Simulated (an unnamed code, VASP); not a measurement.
# InAs: VASP beside the unnamed code, part 2 of 3

One calculation is typed for both programs; each brings its own data sets. How far apart do they land? The cell is taken from a series of runs on this material, whose earlier steps may have relaxed, scaled, displaced or heated it; both programs get it as it stands.

VASP 6.6.1 and the unnamed code.

So far: The starting structure; VASP: zone-centre phonons, PBE, pair 1.

## 3. The unnamed code: zone-centre phonons, PBE, pair 1

Level of this step: the unnamed code beside VASP: Kohn-Sham DFT, plane waves, PBE (unnamed code).

The unnamed code runs on its PAW soft_1 files.

The same cell, functional and mesh now go to the unnamed code, which takes its cutoff from its data sets.

The input, input.yaml:

```yaml
crystal:
  lattice:
    - [4.4480696212, 0.0, 0.0]
    - [-2.2240348106, 3.7766091076, 0.0]
    - [0.0, 0.0, 25.0]
  atoms:
    - { symbol: In, position: [0.332131867, 0.6642637339, 0.4126399434] }
    - { symbol: As, position: [0.667868133, 0.3357362661, 0.3873600566] }
  periodic: [true, true, false]
kpoints:
  mp_grid: { grid: [9, 9, 1] }
hamiltonian:
  xc: pbe
  pseudopotentials: { kind: paw, paw: { folder: soft_1 } }
scf:
  occupations: { method: fixed }
output:
  eigenvalues: true
phonons:
  method: dfpt
```

Launch:

```sh
$ dft run input.yaml --threads 8 --pin off --max-ram 16384MiB --backend cpu --events-out ev --progress --plain --runs-dir out
```

Numbers of over 12 decimals in the logs are rounded to 6 here.

The program printed:

```text
zone centre: on kpoints.mp_grid the ground state, and the responses unless they are solved on pairs of k-points, stand on 25 of the mesh's 81 k-points, reduced under 2 symmetry operations, with k and −k counted as one. Each operation leaves every solved displacement unchanged or reverses it
Engine: dft, x86_64-unknown-linux-gnu
Pseudopotentials: kind: paw
Pseudopotential: In, paw, valence charge 13, recommended cutoff 420 eV (normal), soft_1/In.paw
Pseudopotential: As, paw, valence charge 15, recommended cutoff 420 eV (normal), soft_1/As.paw
Functional definition: PBE
  parameter kappa = 0.804
  parameter beta = 0.066725
  exchange = pbe_x(kappa = kappa, mu = beta*pi^2/3)
  correlation = pbe_c(beta = beta)
Crystal: 2 atoms, lattice volume = 419.966 Å³
Basis set: ecut = 420 eV, 8257 PW (Γ), exchange–correlation on 60×60×360 points (8 copies of the dense FFT grid, shifted against one another)
Bands: 18, of which v1, the nominal top of the filled ones, is band 14 counted from 1 (13 counted from 0)
Symmetry: 2 space group operations
k-points: 25 of 81 (time reversal used)
Non-local potential: In, projectors of the file, l = 0: 2, l = 1: 2, l = 2: 2, l = 3: 1
Non-local potential: As, projectors of the file, l = 0: 2, l = 1: 2, l = 2: 3, l = 3: 1
PAW form: soft (Blöchl's): semilocal exchange-correlation on the pseudo side does not see the compensation charge
PAW one-centre angular grid: In, 590 points (default); XC on 64 Gauss nodes
PAW one-centre angular grid: As, 590 points (default); XC on 64 Gauss nodes
Initial density: superposition of atomic densities (neutral atoms: chi_scale 0, normalization atom)
Initial wavefunctions: pseudopotential atomic-orbital guess
Functional: x = pbe(κ = 0.804, μ = 0.219515), c = pbe(β = 0.066725)
SCF iter   1: F=—  HF=-10454.157197 eV  |F-HF|=—  |Δ(HF+E_count)|=         —  Δρ=1.22e-2  dr2=1.73e0  ethr=3.10e-3  ⟨swp⟩=5.7  Hψ=2272  notcnv=0  defer=47
preconditioner: auto → Resta (q_TF=auto, 1.737 Å⁻¹)  ε∞=1.3  [insulator: Δε(μ)=0.870 eV  Ē_g=13.484 eV  n_scr=38 (ndim 8)  ℏωp=7.7 eV  f_vac=0.786  ε∞_Penn≈1.3  vacuum switching on, ρ_ref=1.3e-2 e/Å³]
SCF iter   2: F=—  HF=-10453.902967 eV  |F-HF|=—  |Δ(HF+E_count)|=   2.54e-1  Δρ=7.20e-3  dr2=9.58e-1  ethr=3.10e-3  ⟨swp⟩=4.0  Hψ=1099  notcnv=0  defer=48
SCF iter   3: F=—  HF=-10453.749823 eV  |F-HF|=—  |Δ(HF+E_count)|=   1.53e-1  Δρ=3.77e-3  dr2=1.21e-1  ethr=3.10e-3  ⟨swp⟩=4.1  Hψ=961  notcnv=0  defer=49
SCF iter   4: F=—  HF=-10453.733211 eV  |F-HF|=—  |Δ(HF+E_count)|=   1.66e-2  Δρ=1.44e-3  dr2=9.20e-3  ethr=4.31e-4  ⟨swp⟩=3.1  Hψ=822  notcnv=0  defer=50
SCF iter   5: F=—  HF=-10453.732754 eV  |F-HF|=—  |Δ(HF+E_count)|=   4.57e-4  Δρ=2.97e-4  dr2=2.45e-4  ethr=3.29e-5  ⟨swp⟩=3.4  Hψ=820  notcnv=0  defer=50
SCF iter   6: F=—  HF=-10453.732916 eV  |F-HF|=—  |Δ(HF+E_count)|=   1.61e-4  Δρ=8.19e-5  dr2=1.60e-5  ethr=8.75e-7  ⟨swp⟩=2.8  Hψ=913  notcnv=0  defer=50
SCF iter   7: F=—  HF=-10453.732928 eV  |F-HF|=—  |Δ(HF+E_count)|=   1.24e-5  Δρ=2.63e-5  dr2=3.20e-6  ethr=5.70e-8  ⟨swp⟩=2.8  Hψ=894  notcnv=0  defer=50
SCF iter   8: F=—  HF=-10453.732927 eV  |F-HF|=—  |Δ(HF+E_count)|=   1.25e-6  Δρ=4.89e-6  dr2=8.10e-8  ethr=1.14e-8  ⟨swp⟩=3.3  Hψ=919  notcnv=0  defer=50
SCF iter   9: F=—  HF=-10453.732958 eV  |F-HF|=—  |Δ(HF+E_count)|=   3.10e-5  Δρ=1.23e-6  dr2=1.30e-8  ethr=2.89e-10  ⟨swp⟩=2.8  Hψ=895  notcnv=0  defer=49
SCF iter  10: F=—  HF=-10453.732958 eV  |F-HF|=—  |Δ(HF+E_count)|=   1.23e-8  Δρ=4.55e-7  dr2=8.95e-10  ethr=4.64e-11  ⟨swp⟩=2.8  Hψ=874  notcnv=0  defer=47
SCF iter  11: F=—  HF=-10453.732958 eV  |F-HF|=—  |Δ(HF+E_count)|=  2.96e-10  Δρ=1.24e-7  dr2=1.47e-10  ethr=1.00e-12  ⟨swp⟩=19.6  Hψ=4343  notcnv=0
SCF iter  12: F=-10453.732958 eV  HF=-10453.732958 eV  |F-HF|=5.28e-11  |Δ(HF+E_count)|=  1.20e-10  Δρ=5.28e-8  dr2=7.42e-11  ethr=1.00e-12  ⟨swp⟩=8.0  Hψ=2218  notcnv=0
SCF 1 converged in 12 iterations: F = -10453.732958 eV  dr2 = 7.42e-11
  greatest PAW one-centre occupation: 0.999 electrons in one spin orbital (limit 2), on the As atom at site 1 (counted from 0), in its partial waves of l = 2
DFPT response loops at Γ: preconditioner auto → none (the input reference at scf.mixing.eps_inf says where Resta's filter doesn't serve); β = 0.50; Broyden in place of MSR1
SCF converged after 12 iterations
Free energy (F): -10453.732958 eV
Harris-Foulkes:  -10453.732958 eV  (|F-HF|=5.28e-11)
Internal energy: -10453.732958 eV  (E = F + TS)
E sigma→0 (E₀):  -10453.732958 eV
Fermi energy:    -5.032430 eV
--- Per-component energies (eV) ---
  E_band       = -656.541182
  E_kinetic    = 312.989529
  E_local      = -26881.211205  (includes V_loc(G=0)·N_el)
  E_nonlocal   = -66.475563
  E_hartree    = 13263.588852
  E_xc         = -211.782486
  E_vxc        = -160.830782  (∫ρ·V_xc dr)
  E_paw        = -6221.905781  (= ΣΔE_a)
  E_vpaw       = -388.191216  (= ΣTr[D̂ρ^β])
  E_aug_tail   = 0.000153  (compensation charges beyond the density's cutoff)
  E_ewald      = 9351.063542
  E_smearing   = -0.000000  (= −TS)
  E_closure    = -0.000000  (closes the sum)
  Σ components = -10453.732958   (vs F -10453.732958, Δ=0.00e0)
--- Band table (eV; the first three rows and the last of 25) ---
  k-point 0: bands = [... 10 lower, -15.3299, -7.2268, -5.1942, -5.0658, -4.4369, -1.7631 (-1.7631°), -0.2235, -0.2049]
  k-point 1: bands = [... 10 lower, -15.2400, -7.3950, -5.8803, -5.3799, -3.5368, -1.6735 (-1.6735°), -0.4091, -0.0985]
  k-point 2: bands = [... 10 lower, -14.9881, -8.2015, -6.1152, -5.7781, -2.9913, -1.7034 (-1.7033°), -0.2662, 0.2429]
  k-point 24: bands = [... 10 lower, -14.5096, -9.5095, -6.8521, -5.5547, -2.7815, -0.6972 (-0.6971°), -0.1306, 0.8469]
  ° read free of the cell's end (the report's vacuum.weakly_bound_levels)
--- Phonons (Γ-DFPT): 6 representative perturbations + reference, on 25 of 81 k-points (Σ response iterations 25) ---
  k mesh reduced under 2 symmetry operations, with k and −k counted as one. Each operation leaves every solved displacement unchanged or reverses it
  ASR residual: 6.898e-5 → 0.000e0 eV/Å²; symmetrization residual: 1.935e-5 eV/Å²
  ASR residual per site (eV/Å²): 2.56e-5 6.90e-5
  Γ frequencies (cm⁻¹): 0.00 0.00 0.00 116.97 214.58 216.12
  non-analytic LO–TO correction: not included (Born effective charges unavailable; polar crystals: no LO–TO splitting at Γ)
```

Elapsed: 13 s, on 8 threads of Intel Xeon Platinum 8581C at 2.30GHz (Emerald Rapids), shared host; peak memory 1.4 GiB.

## 4. Comparison

Known differences besides the potentials themselves: fixed occupations in the unnamed code, narrow Gaussian smearing in VASP; the unnamed code cuts the interaction across the vacuum, VASP repeats the sheet without a dipole correction; the data sets hold 28 valence electrons in the unnamed code (on its PAW soft_1 files) and 18 in VASP; the cutoff is 420 eV in the unnamed code and 500 eV in VASP. Total energies have different zeros and are not compared.

Both answers:

| quantity | unnamed code | VASP | difference |
| --- | --- | --- | --- |
| optical mode 1 (cm⁻¹) | 117.0 | 116.6 | +0.35 % |
| optical mode 2 (cm⁻¹) | 214.6 | 214.8 | -0.11 % |
| optical mode 3 (cm⁻¹) | 216.1 | 216.1 | +0.02 % |

Modes are paired by rising frequency, not by their patterns, so a pair may set unlike modes beside each other; they are those without the splitting of longitudinal modes. Where the cell holds vacuum, a pressure given here is an average over it and none of the material.

## 5. VASP: zone-centre phonons, PBE, pair 2

Second derivatives magnify differences that forces hide, and they need a tight electronic threshold.

The input, INCAR:

```
SYSTEM = InAs
PREC = Accurate
ENCUT = 500
EDIFF = 1E-08
NELM = 120
ISMEAR = 0
SIGMA = 0.01
LREAL = .FALSE.
ALGO = Normal
GGA = PE
NBANDS = 15
LORBIT = 11
LWAVE = .FALSE.
LCHARG = .FALSE.
ISIF = 2
IBRION = 8
LASPH = .TRUE.
GGA_COMPAT = .FALSE.
EFERMI = MIDGAP
NELMDL = -8
KPAR = 2
```

The input, POSCAR:

```
InAs
1.0
    4.3608525698      0.0000000000      0.0000000000
   -2.1804262849      3.8521412898      0.0000000000
    0.0000000000      0.0000000000     25.0000000000
In As
1 1
Direct
    0.3344938823      0.6689877646      0.4126402498
    0.6655061177      0.3310122354      0.3873597502
```

The input, KPOINTS:

```
Automatic mesh
0
Gamma
9 9 1
0 0 0
```

PAW data sets: In_d and As (PBE family, release 64).

Launch:

```sh
$ mpirun -np 2 vasp_std
```

The program printed:

```text
[... set-up lines as in an earlier step ...]
 entering main loop
       N       E                     dE             d eps       ncg     rms          rms(c)
DAV:   1     0.105204075292E+03    0.10520E+03   -0.61662E+03   870   0.776E+02
DAV:   2     0.323454240909E+01   -0.10197E+03   -0.99205E+02   904   0.206E+02
DAV:   3    -0.697337645071E+01   -0.10208E+02   -0.10120E+02   927   0.723E+01
DAV:   4    -0.733634796827E+01   -0.36297E+00   -0.36248E+00  1024   0.175E+01
[...]
DAV:  28    -0.691168435193E+01   -0.25303E-07    0.54767E-10   746   0.724E-05    0.143E-05
DAV:  29    -0.691168436643E+01   -0.14502E-07    0.69901E-10   697   0.470E-05    0.723E-06
DAV:  30    -0.691168436916E+01   -0.27235E-08    0.84330E-10   718   0.371E-05
   1 F= -.69116844E+01 E0= -.69116844E+01  d E =0.000000E+00
 Linear response reoptimize wavefunctions to high precision
DAV:   1    -0.691168437114E+01   -0.19877E-08    0.89569E-10   704   0.201E-05
DAV:   2    -0.691168437117E+01   -0.25466E-10    0.90835E-10   788   0.106E-05
 Linear response DOF=           6
 Linear response progress:
[...]
RMM:   9    -0.449507614577E-01   -0.12836E-05   -0.29954E-08  1333   0.814E-04    0.107E-04
RMM:  10    -0.449515200827E-01   -0.75862E-06    0.26538E-09  1614   0.423E-04    0.824E-05
RMM:  11    -0.449515199621E-01    0.12063E-09    0.15325E-08  1645   0.158E-04    0.722E-05
 first order change of Fermi-energy   0.80427E-03
 force on displaced ion       2 direction 2 :  -0.000  -7.703  -0.051
 Linear response progress:
  Degree of freedom:   6/  6
       N       E                     dE             d eps       ncg     rms          rms(c)
RMM:   1    -0.594260204239E-01   -0.59426E-01    0.69119E-02  1494   0.115E+00
RMM:   2    -0.586548586297E-01    0.77116E-03    0.55598E-04  1242   0.340E-01    0.603E-02
RMM:   3    -0.589190682188E-01   -0.26421E-03   -0.81428E-04  1429   0.147E-01    0.266E-02
RMM:   4    -0.589389757667E-01   -0.19908E-04   -0.63330E-05  1528   0.522E-02    0.134E-02
[...]
RMM:   8    -0.589178683286E-01    0.61568E-06   -0.14162E-07  1476   0.166E-03    0.161E-03
RMM:   9    -0.589175488665E-01    0.31946E-06   -0.52731E-08  1423   0.958E-04    0.125E-03
RMM:  10    -0.589164385519E-01    0.11103E-05   -0.38940E-07  1426   0.208E-03    0.142E-03
 first order change of Fermi-energy  -0.10785E+01
 force on displaced ion       2 direction 3 :   0.000  -0.044  -2.262
 Linear response finished
```

Parts of OUTCAR (step 5):

```text
  Total       -0.2748894     -0.7489597     -0.0083188      0.0000000     -0.0001719      0.0000000
  in kB       -1.0487089     -2.8572971     -0.0317365      0.0000000     -0.0006559      0.0000000
  external PRESSURE =      -1.3125808 kB  Pullay stress =       0.0000000 kB

 POSITION                                       TOTAL-FORCE (eV/Angst)
 -----------------------------------------------------------------------------------
      0.00000      2.57704     10.31601         0.000000     -0.000733      0.007847
      2.18043      1.27511      9.68399        -0.000000      0.000733     -0.007847
 -----------------------------------------------------------------------------------
    total drift:                                0.000000     -0.001076      0.000101

[... 1 part as in an earlier step ...]

[... 1 further part left out ...]
```

## 6. The unnamed code: zone-centre phonons, PBE, pair 2

The same cell, functional and mesh now go to the unnamed code, which takes its cutoff from its data sets.

The cell is taken from a series of runs on this material, whose earlier steps may have relaxed, scaled, displaced or heated it; both programs get it as it stands.

input.yaml, the sections that differ from step 3:

```yaml
crystal:
  lattice:
    - [4.3608525698, 0.0, 0.0]
    - [-2.1804262849, 3.8521412898, 0.0]
    - [0.0, 0.0, 25.0]
  atoms:
    - { symbol: In, position: [0.3344938823, 0.6689877646, 0.4126402498] }
    - { symbol: As, position: [0.6655061177, 0.3310122354, 0.3873597502] }
  periodic: [true, true, false]
# kpoints, hamiltonian, scf, output, phonons: as in step 3
```

Launch:

```sh
$ dft run input.yaml --threads 8 --pin off --max-ram 16384MiB --backend cpu --events-out ev --progress --plain --runs-dir out
```

The program printed:

```text
[...]
Crystal: 2 atoms, lattice volume = 419.966 Å³
Basis set: ecut = 420 eV, 8265 PW (Γ), exchange–correlation on 60×60×360 points (8 copies of the dense FFT grid, shifted against one another)
Bands: 18, of which v1, the nominal top of the filled ones, is band 14 counted from 1 (13 counted from 0)
Symmetry: 2 space group operations
k-points: 25 of 81 (time reversal used)
[...]
k-point 2: bands = [... 10 lower, -15.0070, -8.2838, -6.1451, -5.6149, -2.8817, -1.6765 (-1.6765°), -0.3381, 0.2213]
  k-point 24: bands = [... 10 lower, -14.4762, -9.4905, -6.8977, -5.5326, -2.7912, -0.8809, -0.2535, 0.8230]
  ° read free of the cell's end (the report's vacuum.weakly_bound_levels)
[...]
ASR residual: 3.439e-5 → 0.000e0 eV/Å²; symmetrization residual: 1.221e-5 eV/Å²
  ASR residual per site (eV/Å²): 1.62e-5 3.44e-5
  Γ frequencies (cm⁻¹): 0.00 0.00 0.00 116.97 214.73 215.97
[...]
[key lines of the parts left out:]
SCF converged after 12 iterations
Free energy (F): -10453.732915 eV
Fermi energy:    -5.032416 eV
```

The job ended after 13 s (8 threads of Intel Xeon Platinum 8581C at 2.30GHz (Emerald Rapids), shared host; peak memory 1.4 GiB).

## 7. Comparison

What differs besides the data sets and the points named for the pairs above, as far as they apply: the data sets hold 28 valence electrons in the unnamed code (on its PAW soft_1 files) and 18 in VASP. Total energies have different zeros and are not compared.

Both answers:

| quantity | unnamed code | VASP | difference |
| --- | --- | --- | --- |
| optical mode 1 (cm⁻¹) | 117.0 | 116.6 | +0.36 % |
| optical mode 2 (cm⁻¹) | 214.7 | 214.8 | -0.04 % |
| optical mode 3 (cm⁻¹) | 216.0 | 216.0 | +0.01 % |

Modes are paired by rising frequency, not by their patterns, so a pair may set unlike modes beside each other; they are those without the splitting of longitudinal modes. Where the cell holds vacuum, a pressure given here is an average over it and none of the material.

[end of part 2 of 3]

[Lines on the potential files, build, host, timing and source positions are cut from VASP's logs without a mark.]

[Logs are printed without paths, hosts, clocks, repeated set-up lines and the standing remarks that a program may print on its own settings, such as how far it seeks lower states.]

[Hosts, paths, dates, database ids (printed as entryN), source tags and the programs' standing remarks are cut or masked in the printed files.]

[VASP runs that did not converge can be left out without a line of their own.]
